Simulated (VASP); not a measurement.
```
CELL_PARAMETERS angstrom
      0.00000     1.98674     2.08588
      2.06173     0.00000     2.08588
      2.06173     1.98674     0.00000
ATOMIC_POSITIONS crystal
  Ag 0.00000 0.00000 0.00000
```

The base run (VASP): PBE GGA, plane waves, VASP's PBE PAW potentials (set 64). Settings: 400 eV cut-off, 14×14×14 Γ-centred mesh, first-order Methfessel-Paxton smearing of 0.10 eV, potentials Ag.

One setting is varied; ΔE counts from the base run. The base run took about 20 core-seconds. Times come from single runs on busy shared machines, so they are rough: good to a factor of about 2.

```csv
setting,cost over the base run,electronic steps,ΔE (meV/atom)
"AMIX = 0.6, BMIX = 0.0001, IMIX = 4",within a factor of 2,11,0.0
base run,reference,11,0.0
"AMIX = 0.05, BMIX = 0.0001, IMIX = 4",within a factor of 2,13,0.0
"AMIX = 0.05, BMIX = 0.0001, IMIX = 1",about 6 times,75,0.0
"AMIX = 0.05, BMIX = 1.0, IMIX = 1",about 6 times,82,0.0
```

Left out are runs that failed, have no time on record or changed the cell.

The compound is Ag in the fcc structure. The cell was not relaxed at this level, it is distorted from the ideal structure.
